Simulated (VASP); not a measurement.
# Hf in VASP: further runs

Runs on Hf. Level: LDA. Tasks: single point, relaxation of the atoms.

Everything below comes from runs of VASP 6.6.1. Logs are shortened: lines on timing, memory, paths and dates and some standing lists are left out, and cuts for length are marked.

### 1 The cell of the first run

The cell holds a slab with vacuum, 5 atoms: a = 3.117 Å, b = 3.117 Å, c = 25.899 Å, α = 90.00°, β = 90.00°, γ = 120.00°.

### 2 Single point, LDA, non-collinear spin, zero start, spin-orbit coupling

Input file INCAR:

```
SYSTEM = Hf
PREC = Accurate
ENCUT = 520
EDIFF = 1E-7
ISMEAR = -1
SIGMA = 0.1
LREAL = .FALSE.
LASPH = .TRUE.
NELM = 150
ALGO = Normal
ISIF = 2
LWAVE = .FALSE.
LCHARG = .FALSE.
LNONCOLLINEAR = .TRUE.
MAGMOM = 0 0 0 0 0 0 0 0 0 0 0 0 0 0 0
LORBIT = 11
LSORBIT = .TRUE.
GGA_COMPAT = .FALSE.
LORBMOM = .TRUE.
LMAXMIX = 4
LDIPOL = .TRUE.
IDIPOL = 3
DIPOL = 0.5 0.5 0.500
GGA = CA
NBANDS = 65
KPAR = 4
```

Input file KPOINTS:

```
Automatic mesh
0
G
  15 15 1
  0 0 0
```

Input file POSCAR:

```
Hf
1.0
    3.1173710871      0.0000000000      0.0000000000
   -1.5586855436      2.6997225545      0.0000000000
    0.0000000000      0.0000000000     25.8992000000
Hf
5
Direct
    0.0000000000      0.0000000000      0.3127571913
    0.3333333333      0.6666666667      0.4024890132
    0.0000000000      0.0000000000      0.5000000005
    0.3333333333      0.6666666667      0.5975109874
    0.0000000000      0.0000000000      0.6872428072
```

Potentials or basis: VASP PAW LDA potentials, release 64 (Hf_pv).

Run with:

```sh
$ cat potpaw_LDA.64/Hf_pv/POTCAR > POTCAR
$ mpirun -np 4 vasp_ncl > vasp.out
```

OUTCAR:

```text
SYSTEM = Hf
   PREC = Accurate
   ENCUT = 520
   EDIFF = 1E-7
   ISMEAR = -1
   LREAL = .FALSE.
   LASPH = .TRUE.
   NELM = 150
   ISIF = 2
   LNONCOLLINEAR = .TRUE.
   LORBIT = 11
   LSORBIT = .TRUE.
   GGA = CA

 ion  position               nearest neighbor table
   1  0.000  0.000  0.313-   2 2.94   2 2.94   2 2.94
   2  0.333  0.667  0.402-   1 2.94   1 2.94   1 2.94   3 3.10   3 3.10   3 3.10
   3  0.000  0.000  0.500-   4 3.10   4 3.10   4 3.10   2 3.10   2 3.10   2 3.10
   4  0.333  0.667  0.598-   5 2.94   5 2.94   5 2.94   3 3.10   3 3.10   3 3.10
   5  0.000  0.000  0.687-   4 2.94   4 2.94   4 2.94

  LATTYP: Found a hexagonal cell.
 ALAT       =     3.1173710871
 C/A-ratio  =     8.3080259861

  Lattice vectors:

 A1 = (   3.1173710871,   0.0000000000,   0.0000000000)
 A2 = (  -1.5586855436,   2.6997225545,   0.0000000000)
 A3 = (   0.0000000000,   0.0000000000,  25.8992000000)

Analysis of symmetry for initial positions (statically):
=====================================================================
 Subroutine PRICEL returns:
 Original cell was already a primitive cell.

 Routine SETGRP: Setting up the symmetry group for a
 hexagonal supercell.

 Subroutine GETGRP returns: Found 12 space group operations
 (whereof 12 operations were pure point group operations)
 out of a pool of 24 trial point group operations.

The static configuration has the point symmetry D_3h.

Analysis of symmetry for dynamics (positions and initial velocities):
=====================================================================
 Subroutine PRICEL returns:
 Original cell was already a primitive cell.

 Routine SETGRP: Setting up the symmetry group for a
 hexagonal supercell.

 Subroutine GETGRP returns: Found 12 space group operations
 (whereof 12 operations were pure point group operations)
 out of a pool of 24 trial point group operations.

The dynamic configuration has the point symmetry D_3h.

Analysis of structural, dynamic, and magnetic symmetry:
=====================================================================
 Subroutine PRICEL returns:
 Original cell was already a primitive cell.

 Routine SETGRP: Setting up the symmetry group for a
 hexagonal supercell.

 Subroutine GETGRP returns: Found 12 space group operations
 (whereof 12 operations were pure point group operations)
 out of a pool of 24 trial point group operations.

The overall configuration has the point symmetry D_3h.

 Subroutine INISYM returns: Found 12 space group operations
 (whereof 12 operations are pure point group operations),
 and found     1 'primitive' translations

----------------------------------------------------------------------------------------

                                     Primitive cell

  volume of cell :     217.9686

  direct lattice vectors                    reciprocal lattice vectors
     3.117371087  0.000000000  0.000000000     0.320783112  0.185204216  0.000000000
    -1.558685544  2.699722555  0.000000000     0.000000000  0.370408433  0.000000000
     0.000000000  0.000000000 25.899200000     0.000000000  0.000000000  0.038611231

  length of vectors
     3.117371087  3.117371087 25.899200000     0.370408433  0.370408433  0.038611231

  position of ions in fractional coordinates (direct lattice)
     0.000000000  0.000000000  0.312757191
     0.333333333  0.666666667  0.402489013
     0.000000000  0.000000000  0.500000001
     0.333333333  0.666666667  0.597510987
     0.000000000  0.000000000  0.687242807

  ion indices of the primitive-cell ions
   primitive index   ion index
                 1           1
                 2           2
                 3           3
                 4           4
                 5           5

----------------------------------------------------------------------------------------

 KPOINTS: Automatic mesh

Automatic generation of k-mesh.
 Grid dimensions read from file:
 generate k-points for:   15   15    1

 Generating k-lattice:

  Cartesian coordinates                     Fractional coordinates (reciprocal lattice)
     0.021385541  0.012346948  0.000000000     0.066666667  0.000000000  0.000000000
     0.000000000  0.024693896  0.000000000     0.000000000  0.066666667  0.000000000
     0.000000000  0.000000000  0.038611231     0.000000000  0.000000000  1.000000000

  Length of vectors
     0.024693896  0.024693896  0.038611231

  Shift w.r.t. Gamma in fractional coordinates (k-lattice)
     0.000000000  0.000000000  0.000000000

 Subroutine IBZKPT returns following result:
 ===========================================
[... 76 lines left out ...]
   IVDW    =     0    specifies the selected vdW correction
   LEPSILON=     F    determine dielectric tensor
   LRPA    =     F    only Hartree local field effects (RPA)
  energy-cutoff  :      520.00
  volume of cell :      217.97
 maximum number of plane-waves:     11816
   NGX = 11   NGY = 11   NGZ = 97

 number of electron      49.9999993 magnetization       0.0000000      0.0000000      0.0000000

 number of electron      49.9999993 magnetization      -0.0000000     -0.0000000     -0.0000000

 number of electron      49.9999993 magnetization      -0.0000000     -0.0000000      0.0000000

 number of electron      49.9999993 magnetization       0.0000000     -0.0000000      0.0000000

 dipolmoment           0.000000      0.000000      0.000000 electrons x Angstroem

 Free energy of the ion-electron system (eV)
  ---------------------------------------------------
  ext. energy  EPLUGINS =         0.00000000
  ---------------------------------------------------
  free energy    TOTEN  =       -55.10226719 eV

  energy without entropy =      -54.92193466  energy(sigma->0) =      -55.01210092

 E-fermi :   0.2271     XC(G=0):  -6.4356

 val. band max:        0.2256313923   @ k =   0.3333   0.2000   0.0000
 cond. band min:       0.2315828531   @ k =   0.0667   0.0667   0.0000
 fundamental gap:      0.0059514608
 Fermi energy:         0.2270552402

 k-point     1 :       0.0000    0.0000    0.0000
  band No.  band energies     occupation
      1     -34.8847      1.00000
      2     -34.8847      1.00000
      3     -34.8816      1.00000
      4     -34.8816      1.00000
      5     -34.6067      1.00000
      6     -34.6067      1.00000
[... 1549 lines left out ...]
     61       1.6402      0.00000
     62       1.7108      0.00000

 [... further k-points ...]

 [bands above 62 left out]

------------------------ aborting loop because EDIFF is reached ----------------------------------------

 vacuum level on the upper side and lower side of the slab       (xc-potential included)        -0.134        -0.134

  FORCE on cell =-STRESS in cart. coord.  units (eV):
  Direction    XX          YY          ZZ          XY          YZ          ZX
  --------------------------------------------------------------------------------------
  -------------------------------------------------------------------------------------
  Total       -1.7465539     -1.7465539     -0.1979107      0.0000000      0.0000000     -0.0000000
  in kB      -12.8380360    -12.8380360     -1.4547416      0.0000000      0.0000000     -0.0000000
  external PRESSURE =      -9.0436045 kB  Pullay stress =       0.0000000 kB

 VOLUME and BASIS-vectors are now :
 -----------------------------------------------------------------------------
  energy-cutoff  :      520.00
  volume of cell :      217.97
      direct lattice vectors                 reciprocal lattice vectors
     3.117371087  0.000000000  0.000000000     0.320783112  0.185204216  0.000000000
    -1.558685544  2.699722555  0.000000000     0.000000000  0.370408433  0.000000000
     0.000000000  0.000000000 25.899200000     0.000000000  0.000000000  0.038611231

 POSITION                                       TOTAL-FORCE (eV/Angst)
 -----------------------------------------------------------------------------------
      0.00000      0.00000      8.10016         0.000000     -0.000000      0.027731
     -0.00000      1.79982     10.42414        -0.000000     -0.000000     -0.017391
      0.00000      0.00000     12.94960         0.000000     -0.000000     -0.000000
     -0.00000      1.79982     15.47506        -0.000000      0.000000      0.017391
      0.00000      0.00000     17.79904         0.000000     -0.000000     -0.027731
 -----------------------------------------------------------------------------------
    total drift:                                0.000000     -0.000000      0.000009

  FREE ENERGIE OF THE ION-ELECTRON SYSTEM (eV)
  ---------------------------------------------------
  free  energy   TOTEN  =       -55.1022671899 eV

  energy  without entropy=      -54.9219346574  energy(sigma->0) =      -55.01210092

 vacuum level on the upper side and lower side of the slab         4.688         4.688

 orbital moment (x)

 # of ion     p       d       tot
 ----------------------------------------
  1        -0.000  -0.000  -0.000
  2         0.000  -0.000  -0.000
  3         0.000  -0.000   0.000
  4        -0.000   0.000   0.000
  5         0.000   0.000   0.000
 ----------------------------------------
           -0.000   0.000  -0.000

 orbital moment (y)

 # of ion     p       d       tot
 ----------------------------------------
  1         0.000   0.000   0.000
  2        -0.000   0.000   0.000
  3         0.000   0.000   0.000
  4         0.000  -0.000  -0.000
  5        -0.000   0.000   0.000
 ----------------------------------------
           -0.000   0.000   0.000

 orbital moment (z)

 # of ion     p       d       tot
 ----------------------------------------
  1         0.000   0.000   0.000
  2         0.000   0.000   0.000
  3         0.000   0.000   0.000
  4         0.000   0.000   0.000
  5         0.000   0.000   0.000
 ----------------------------------------
            0.000   0.000   0.000

 Spin-Orbit-Coupling matrix elements

 Ion:    1  E_soc:     -1.4196531
 l=   1
     0.0000000    -0.2272414    -0.2292395
    -0.2272414     0.0000000    -0.2272414
    -0.2292395    -0.2272414     0.0000000
 l=   2
     0.0000000    -0.0019197     0.0000000    -0.0019197    -0.0072771
    -0.0019197     0.0000000    -0.0046798    -0.0017886    -0.0019197
     0.0000000    -0.0046798     0.0000000    -0.0046798     0.0000000
    -0.0019197    -0.0017886    -0.0046798     0.0000000    -0.0019197
    -0.0072771    -0.0019197     0.0000000    -0.0019197     0.0000000
 l=   3
     0.0000000     0.0000000     0.0000000     0.0000000     0.0000000     0.0000000     0.0000000
     0.0000000     0.0000000     0.0000000     0.0000000     0.0000000     0.0000000     0.0000000
     0.0000000     0.0000000     0.0000000     0.0000000     0.0000000     0.0000000     0.0000000
     0.0000000     0.0000000     0.0000000     0.0000000     0.0000000     0.0000000     0.0000000
[... 69 lines left out ...]
 l=   2
     0.0000000    -0.0019197     0.0000000    -0.0019197    -0.0072771
    -0.0019197     0.0000000    -0.0046798    -0.0017886    -0.0019197
     0.0000000    -0.0046798     0.0000000    -0.0046798     0.0000000
    -0.0019197    -0.0017886    -0.0046798     0.0000000    -0.0019197
    -0.0072771    -0.0019197     0.0000000    -0.0019197     0.0000000
 l=   3
     0.0000000     0.0000000     0.0000000     0.0000000     0.0000000     0.0000000     0.0000000
     0.0000000     0.0000000     0.0000000     0.0000000     0.0000000     0.0000000     0.0000000
     0.0000000     0.0000000     0.0000000     0.0000000     0.0000000     0.0000000     0.0000000
     0.0000000     0.0000000     0.0000000     0.0000000     0.0000000     0.0000000     0.0000000
     0.0000000     0.0000000     0.0000000     0.0000000     0.0000000     0.0000000     0.0000000
     0.0000000     0.0000000     0.0000000     0.0000000     0.0000000     0.0000000     0.0000000
     0.0000000     0.0000000     0.0000000     0.0000000     0.0000000     0.0000000     0.0000000

 total charge

# of ion       s       p       d       tot
------------------------------------------
    1        0.437   6.339   1.661   8.437
    2        0.419   6.474   1.712   8.605
    3        0.411   6.444   1.668   8.523
    4        0.419   6.474   1.712   8.605
    5        0.437   6.339   1.661   8.437
--------------------------------------------------
tot          2.123  32.070   8.414  42.607

 magnetization (x)

# of ion       s       p       d       tot
------------------------------------------
    1        0.000  -0.000   0.000  -0.000
    2        0.000   0.000  -0.000  -0.000
    3       -0.000  -0.000   0.000  -0.000
    4       -0.000   0.000   0.000  -0.000
    5        0.000   0.000   0.000   0.000
--------------------------------------------------
tot          0.000   0.000  -0.000  -0.000

 magnetization (y)

# of ion       s       p       d       tot
------------------------------------------
    1        0.000   0.000   0.000   0.000
    2        0.000   0.000   0.000   0.000
    3        0.000   0.000   0.000   0.000
    4        0.000   0.000   0.000   0.000
    5        0.000  -0.000   0.000  -0.000
--------------------------------------------------
tot          0.000   0.000   0.000   0.000

 magnetization (z)

# of ion       s       p       d       tot
------------------------------------------
    1       -0.000   0.000   0.000   0.000
    2        0.000   0.000   0.000   0.000
    3        0.000   0.000   0.000   0.000
    4        0.000   0.000   0.000   0.000
    5       -0.000  -0.000   0.000  -0.000
--------------------------------------------------
tot          0.000   0.000   0.000   0.000
```

It took 16 min on 4 MPI ranks of Intel Xeon Platinum 8259CL at 2.50GHz (Skylake/Cascade Lake), shared host; peak memory 1.2 GiB.

Results:

```
Free energy                                           : -55.1023 eV
Largest force                                         : 0.028 eV/Å
Net moment                                            : 0.00 μB per cell
Valence electrons inside the program's atomic spheres : Hf 8.44, 8.61, 8.52 (each value once)
```

Forces in eV/Å, atoms in the order of the input:
```
Hf   0.000  0.000  0.028
Hf   0.000  0.000 -0.017
Hf   0.000  0.000  0.000
Hf   0.000  0.000  0.017
Hf   0.000  0.000 -0.028
```

Moments on the atoms (μB; x, y, z):
```
Hf  0.00 0.00 0.00
Hf  0.00 0.00 0.00
Hf  0.00 0.00 0.00
Hf  0.00 0.00 0.00
Hf  0.00 0.00 0.00
```

### 3 Relaxation of the atoms, LDA

Input file INCAR:

```
ALGO = Normal
DIPOL = 0.5 0.5 0.500
EDIFF = 1E-7
EDIFFG = -0.01
ENCUT = 520
GGA = CA
IBRION = 2
IDIPOL = 3
ISIF = 2
ISMEAR = -1
KPAR = 2
LASPH = T
LCHARG = F
LDIPOL = T
LREAL = F
LWAVE = F
NELM = 60
NSW = 60
PREC = Accurate
SIGMA = 0.1
```

Input file KPOINTS:

```
k-points
0
Gamma
  15 15 1
```

Input file POSCAR:

```
Hf
1.0
    3.1173710871      0.0000000000      0.0000000000
   -1.5586855436      2.6997225545      0.0000000000
    0.0000000000      0.0000000000     25.8992000000
Hf
5
Direct
    0.0000000000      0.0000000000      0.3088905899
    0.3333333340      0.6666666660      0.4044452951
    0.0000000000      0.0000000000      0.4999999997
    0.3333333340      0.6666666660      0.5955547049
    0.0000000000      0.0000000000      0.6911094101
```

Potentials or basis: VASP PAW LDA potentials, release 64 (Hf_pv).

Run with:

```sh
$ cat potpaw_LDA.64/Hf_pv/POTCAR > POTCAR
$ mpirun -np 2 vasp_std > vasp.out
```

Wall time 8.8 min (2 MPI ranks of Intel Xeon 6975P-C (Granite Rapids), shared host); peak memory 0.34 GiB.

The run converged. Its results:

```yaml
Free_energy: -51.5351 eV
Energy_gained_by_relaxing: 23.8 meV/atom
Ionic_steps: 10
Band_gap_on_the_k_mesh: zero (bands 25 and 26 overlap by 1.55 eV)
```

Step by step:
```csv
step,energy change (eV),largest force (eV/Å),pressure (GPa)
1,0.0000,0.7836,-1.88
2,-0.0814,0.4395,-1.55
3,-0.1161,0.0589,-1.02
4,-0.1162,0.0597,-1.05
5,-0.1167,0.0532,-1.02
6,-0.1180,0.0336,-0.92
7,-0.1192,0.0134,-0.72
8,-0.1192,0.0122,-0.71
9,-0.1192,0.0155,-0.73
10,-0.1192,0.0013,-0.71
```

Final structure:
```xyz
5
Lattice="3.1174 0.0000 0.0000 -1.5587 2.6997 0.0000 0.0000 0.0000 25.8992" Properties=species:S:1:pos:R:3 pbc="T T T"
Hf    0.0000    0.0000    8.1002
Hf    0.0000    1.7998   10.4221
Hf    0.0000    0.0000   12.9496
Hf    0.0000    1.7998   15.4771
Hf    0.0000    0.0000   17.7990
```

Levels at points of the mesh, in eV from the Fermi level:
```
           k point  band 23  band 24  band 25  band 26  band 27  band 28
(0.00, 0.00, 0.00)     0.58     0.60     0.96     0.96     1.07     1.07
```

Caveat: the highest band is partly filled, so the run has too few bands; spin-orbit coupling is left out, which moves the levels of the heavy elements.

[end of part 1 of 2]
